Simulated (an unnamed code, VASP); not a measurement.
# BN (4H polytype (invented)) in two plane-wave programs, part 2 of 2

One calculation is typed for both programs; each brings its own data sets. How far apart do they land? The cell is generated by rule, not measured, and may not be a known phase. The cell is taken from a series of runs on this material, whose earlier steps may have relaxed, scaled, displaced or heated it; both programs get it as it stands.

VASP 6.6.1 and the unnamed code.

So far. Step 2 (VASP: single point, r2SCAN): The run ends at a pressure of 1.51 GPa, with forces up to 0.0040 eV/Å.

### 3. The unnamed code: single point, r2SCAN

Level of this step: the unnamed code beside VASP: Kohn-Sham DFT, plane waves, r2SCAN (unnamed code).

The unnamed code runs on its PAW soft_1 files.

The same cell, functional, mesh and smearing now go to the unnamed code.

The input, input.yaml:

```yaml
crystal:
  lattice:
    - [2.5472981616, 0.0, 0.0]
    - [-1.2736490808, 2.206024919, 0.0]
    - [0.0, 0.0, 8.3731968416]
  atoms:
    - { symbol: B, position: [0.6666666667, 0.3333333333, -0.0003147723] }
    - { symbol: B, position: [0.0, 0.0, 0.2503872675] }
    - { symbol: B, position: [0.3333333333, 0.6666666667, 0.4996852277] }
    - { symbol: B, position: [0.0, 0.0, 0.7503872675] }
    - { symbol: "N", position: [0.6666666667, 0.3333333333, 0.1879353776] }
    - { symbol: "N", position: [0.0, 0.0, 0.4369921274] }
    - { symbol: "N", position: [0.3333333333, 0.6666666667, 0.6879353776] }
    - { symbol: "N", position: [0.0, 0.0, 0.9369921274] }
kpoints:
  mp_grid: { grid: [9, 9, 4] }
hamiltonian:
  xc: r2scan
  pseudopotentials: { kind: paw, paw: { folder: soft_1 } }
scf:
  occupations: { method: gaussian, width: 0.01 }
  n_extra_bands: 14
output:
  eigenvalues: true
  eigenstates:
    kpoints:
      - [0.0, -0.5, 0.0]
      - [0.003243321, -0.50162166, 0.0]
      - [0.0, -0.497191202, 0.0]
      - [0.0, -0.5, 0.010661085]
      - [0.002293374, -0.499160567, 0.0]
      - [0.002293374, -0.503132807, 0.0]
      - [0.002293374, -0.501146687, 0.007538526]
      - [0.002293374, -0.501146687, -0.007538526]
      - [0.0, -0.49801388, 0.007538526]
      - [0.0, -0.49801388, -0.007538526]
      - [0.001872532, -0.499314606, 0.00615518]
      - [0.001872532, -0.499314606, -0.00615518]
      - [0.001872532, -0.502557926, 0.00615518]
      - [-0.001872532, -0.497442074, 0.00615518]
      - [-0.003243321, -0.49837834, 0.0]
      - [0.0, -0.502808798, 0.0]
      - [0.0, -0.5, -0.010661085]
      - [-0.002293374, -0.500839433, 0.0]
      - [-0.002293374, -0.496867193, 0.0]
      - [-0.002293374, -0.498853313, -0.007538526]
      - [-0.002293374, -0.498853313, 0.007538526]
      - [0.0, -0.50198612, -0.007538526]
      - [0.0, -0.50198612, 0.007538526]
      - [-0.001872532, -0.500685394, -0.00615518]
      - [-0.001872532, -0.500685394, 0.00615518]
      - [-0.001872532, -0.497442074, -0.00615518]
      - [0.001872532, -0.502557926, -0.00615518]
      - [0.012162453, -0.506081226, 0.0]
      - [0.0, -0.489467007, 0.0]
      - [0.0, -0.5, 0.03997907]
      - [0.008600153, -0.496852126, 0.0]
      - [0.008600153, -0.511748027, 0.0]
      - [0.008600153, -0.504300076, 0.028269472]
      - [0.008600153, -0.504300076, -0.028269472]
      - [0.0, -0.492552049, 0.028269472]
      - [0.0, -0.492552049, -0.028269472]
      - [0.007021995, -0.497429771, 0.023081927]
      - [0.007021995, -0.497429771, -0.023081927]
      - [0.007021995, -0.509592224, 0.023081927]
      - [-0.007021995, -0.490407776, 0.023081927]
      - [-0.012162453, -0.493918774, 0.0]
      - [0.0, -0.510532993, 0.0]
      - [0.0, -0.5, -0.03997907]
      - [-0.008600153, -0.503147874, 0.0]
      - [-0.008600153, -0.488251973, 0.0]
      - [-0.008600153, -0.495699924, -0.028269472]
      - [-0.008600153, -0.495699924, 0.028269472]
      - [0.0, -0.507447951, -0.028269472]
      - [0.0, -0.507447951, 0.028269472]
      - [-0.007021995, -0.502570229, -0.023081927]
      - [-0.007021995, -0.502570229, 0.023081927]
      - [-0.007021995, -0.490407776, -0.023081927]
      - [0.007021995, -0.509592224, -0.023081927]
      - [0.0, 0.0, 0.0]
      - [0.003243321, -0.00162166, 0.0]
      - [0.0, 0.002808798, 0.0]
      - [0.0, 0.0, 0.010661085]
      - [0.002293374, 0.000839433, 0.0]
      - [0.002293374, -0.003132807, 0.0]
      - [0.002293374, -0.001146687, 0.007538526]
      - [0.002293374, -0.001146687, -0.007538526]
      - [0.0, 0.00198612, 0.007538526]
      - [0.0, 0.00198612, -0.007538526]
      - [0.001872532, 0.000685394, 0.00615518]
      - [0.001872532, 0.000685394, -0.00615518]
      - [0.001872532, -0.002557926, 0.00615518]
      - [-0.001872532, 0.002557926, 0.00615518]
      - [-0.003243321, 0.00162166, 0.0]
      - [0.0, -0.002808798, 0.0]
      - [0.0, 0.0, -0.010661085]
      - [-0.002293374, -0.000839433, 0.0]
      - [-0.002293374, 0.003132807, 0.0]
      - [-0.002293374, 0.001146687, -0.007538526]
      - [-0.002293374, 0.001146687, 0.007538526]
      - [0.0, -0.00198612, -0.007538526]
      - [0.0, -0.00198612, 0.007538526]
      - [-0.001872532, -0.000685394, -0.00615518]
      - [-0.001872532, -0.000685394, 0.00615518]
      - [-0.001872532, 0.002557926, -0.00615518]
      - [0.001872532, -0.002557926, -0.00615518]
      - [0.012162453, -0.006081226, 0.0]
      - [0.0, 0.010532993, 0.0]
      - [0.0, 0.0, 0.03997907]
      - [0.008600153, 0.003147874, 0.0]
      - [0.008600153, -0.011748027, 0.0]
      - [0.008600153, -0.004300076, 0.028269472]
      - [0.008600153, -0.004300076, -0.028269472]
      - [0.0, 0.007447951, 0.028269472]
      - [0.0, 0.007447951, -0.028269472]
      - [0.007021995, 0.002570229, 0.023081927]
      - [0.007021995, 0.002570229, -0.023081927]
      - [0.007021995, -0.009592224, 0.023081927]
      - [-0.007021995, 0.009592224, 0.023081927]
      - [-0.012162453, 0.006081226, 0.0]
      - [0.0, -0.010532993, 0.0]
      - [0.0, 0.0, -0.03997907]
      - [-0.008600153, -0.003147874, 0.0]
      - [-0.008600153, 0.011748027, 0.0]
      - [-0.008600153, 0.004300076, -0.028269472]
      - [-0.008600153, 0.004300076, 0.028269472]
      - [0.0, -0.007447951, -0.028269472]
      - [0.0, -0.007447951, 0.028269472]
      - [-0.007021995, -0.002570229, -0.023081927]
      - [-0.007021995, -0.002570229, 0.023081927]
      - [-0.007021995, 0.009592224, -0.023081927]
      - [0.007021995, -0.009592224, -0.023081927]
basis:
  ecutwfc: 600.0
checkpoint:
  read: start.run
  write: ck
  compress: false
  write_wavefunctions: false
  write_every: 100000
```

Run with:

```
$ dft run input.yaml --threads 4 --pin off --max-ram 10240MiB --backend cpu --events-out ev --progress --plain --runs-dir out
```

Numbers of over 12 decimals in the logs are rounded to 6 here.

The log of the run:

```text
scf.n_extra_bands = 14 over 16 filled bands (N_el = 32.0): the run solves 30 bands
Engine: dft, x86_64-unknown-linux-gnu
Pseudopotentials: kind: paw
Pseudopotential: B, paw, valence charge 3, recommended cutoff 500 eV (meta_gga), soft_1/B.paw
Pseudopotential: N, paw, valence charge 5, recommended cutoff 500 eV (meta_gga), soft_1/N.paw
Functional definition: r2SCAN
  parameter k0 = 0.174
  parameter k1 = 0.065
  parameter a1 = 4.9479
  exchange = r2scan_x(k0 = k0, k1 = k1, a1 = a1)
  correlation = r2scan_c
Crystal: 8 atoms, lattice volume = 47.052 Å³
Basis set: ecut = 600 eV, 1569 PW (Γ), exchange–correlation on 96×96×288 points (64 copies of the dense FFT grid, shifted against one another)
Bands: 30, of which v1, the nominal top of the filled ones, is band 16 counted from 1 (15 counted from 0)
Symmetry: 12 space group operations
Space group: P63mc (ITA 186), of the structure as read, at distance tolerance 3.6e-5 Å
k-points: 36 of 324 (time reversal used)
Non-local potential: B, projectors of the file, l = 0: 2, l = 1: 2, l = 2: 1
Non-local potential: N, projectors of the file, l = 0: 2, l = 1: 2, l = 2: 1
PAW form: soft (Blöchl's): semilocal exchange-correlation on the pseudo side does not see the compensation charge
PAW frozen core: B, regenerated for the run's functional (the file was generated under x = pbe(κ = 0.804, μ = 0.219515), c = pbe(β = 0.066725))
PAW frozen core: N, regenerated for the run's functional (the file was generated under x = pbe(κ = 0.804, μ = 0.219515), c = pbe(β = 0.066725))
PAW one-centre angular grid: B, 302 points (default); XC on 223 of its mesh's 2233 points in the sphere
PAW one-centre angular grid: N, 302 points (default); XC on 160 Gauss nodes
Initial density: read from a saved state, or passed on in memory by an earlier SCF of this step, an earlier step, the calling program or the single point that the run made first
Initial wavefunctions: pseudopotential atomic-orbital guess
Functional: x = r2scan, c = r2scan; τ floored in thin density (d = 2e-4 eV/Å³)
iter 1 solved again at ethr=1.93e-8 eV; its pass at ethr=3.10e-3 eV (dr2=6.17e-6 eV) is discarded
SCF iter   1: F=—  HF=-2175.979803 eV  |F-HF|=—  |Δ(HF+E_count)|=         —  Δρ=2.25e-7  dr2=1.72e-11  dr2_τ=3.05e-12  ethr=1.93e-8  ⟨swp⟩=3.3  Hψ=8382  notcnv=0
eigensolver tolerance schedule: the retry pair's looser diagonalisation over-reported the residual by 358801.26 of it (diagonalisation noise at an unbounded share of the residual, at the tolerance the schedule requests for it); recorded, not acted on — ethr = c·dr2/N_el stays at c = 1.0e-1
preconditioner: auto → none  [insulator: Δε(μ)=6.191 eV  Ē_g=20.748 eV  σ=0.010 eV  W_gap=1.00  n_scr=6 (ndim 8)  ℏωp=30.6 eV  f_vac=0.000  D(μ)=0.00/eV (n_scr^D=0)  ε∞_Penn≈3.2]
SCF iter   2: F=-2175.979803 eV  HF=-2175.979803 eV  |F-HF|=2.27e-12  |Δ(HF+E_count)|=   6.45e-9  Δρ=1.38e-7  dr2=6.20e-12  dr2_τ=2.79e-12  ethr=1.00e-12  ⟨swp⟩=3.8  Hψ=2644  notcnv=0
SCF 1 converged in 2 iterations: F = -2175.979803 eV  dr2 = 6.20e-12
  greatest PAW one-centre occupation: 0.801 electrons in one spin orbital (limit 2), on the N atom at site 5 (counted from 0), in its partial waves of l = 0
NSCF: frozen V_eff on 106 k-points
SCF converged after 2 iterations
Free energy (F): -2175.979803 eV
Harris-Foulkes:  -2175.979803 eV  (|F-HF|=2.27e-12)
Internal energy: -2175.979803 eV  (E = F + TS)
E sigma→0 (E₀):  -2175.979803 eV
Fermi energy:    14.236462 eV
--- Per-component energies (eV) ---
  E_band       = 88.752159
  E_kinetic    = 736.889575
  E_local      = -635.846010  (includes V_loc(G=0)·N_el)
  E_nonlocal   = 166.433699
  E_hartree    = 198.665467
  E_xc         = -368.054620
  E_vxc        = -506.708438  (∫ρ·V_xc dr)
  E_paw        = -839.342848  (= ΣΔE_a)
  E_vpaw       = -96.982342  (= ΣTr[D̂ρ^β])
  E_aug_tail   = 0.000101  (compensation charges beyond the density's cutoff)
  E_vtau       = 27.634688  (kinetic-family band-sum trace: ∫τ·v_τ [+ j·A + Jᵃ·Aᵃ] dr)
  E_ewald      = -1434.533139
  E_core_change = -0.192028  (= ΣΔE_core)
  E_smearing   = -0.000000  (= −TS)
  E_closure    = -0.000000  (closes the sum)
  Σ components = -2175.979803   (vs F -2175.979803, Δ=0.00e0)
--- Band table (eV; the first three rows and the last of 36) ---
  k-point 0: bands = [... 12 lower, 10.0003, 11.0092, 11.1409, 11.1409, 20.4872, 20.4872, 20.6368, 21.1756, ... 10 higher]
  k-point 1: bands = [... 12 lower, 10.3639, 10.4564, 11.0353, 11.0353, 20.6240, 20.6240, 20.8334, 21.1673, ... 10 higher]
  k-point 2: bands = [... 12 lower, 10.7510, 10.7510, 10.7510, 10.7510, 20.9800, 20.9800, 20.9800, 20.9800, ... 10 higher]
  k-point 35: bands = [... 12 lower, 6.9888, 6.9888, 7.1950, 7.1950, 18.5651, 18.5651, 23.1374, 23.1374, ... 10 higher]
```

Elapsed: 30 s, on 4 threads of Intel Xeon at 2.50GHz (Skylake/Cascade Lake), shared host; peak memory 0.52 GiB.

### 4. Side by side

Known differences besides the potentials themselves: VASP keeps PBE cores, the unnamed code makes them for the functional; the cutoff is 600 eV in the unnamed code and 580 eV in VASP. Total energies have different zeros and are not compared.

The two programs side by side:

```csv
quantity,unnamed code,VASP,difference
gap on the k mesh (eV),6.191,6.181,+0.010
```

A gap on the mesh is an upper bound, since the band edges may lie between its points.

### 5. What came out

| Property | Result |
| --- | --- |
| difference in gap on the k mesh (single point, r2SCAN) | 0.0099 eV |

In words: The difference in gap on the k mesh is 0.0099 eV (single point, r2SCAN), within the 0.08 eV picked in this series as the mark of a large difference. How closely two codes agree says nothing of how well the functional describes the real material.

[Lines on the potential files, build, host, timing and source positions are cut from VASP's logs without a mark.]

[Logs are printed without paths, hosts, clocks, repeated set-up lines and the standing remarks that a program may print on its own settings, such as how far it seeks lower states.]

[Hosts, paths, dates, database ids (printed as entryN), source tags and the programs' standing remarks are cut or masked in the printed files.]

[VASP runs that did not converge can be left out without a line of their own.]
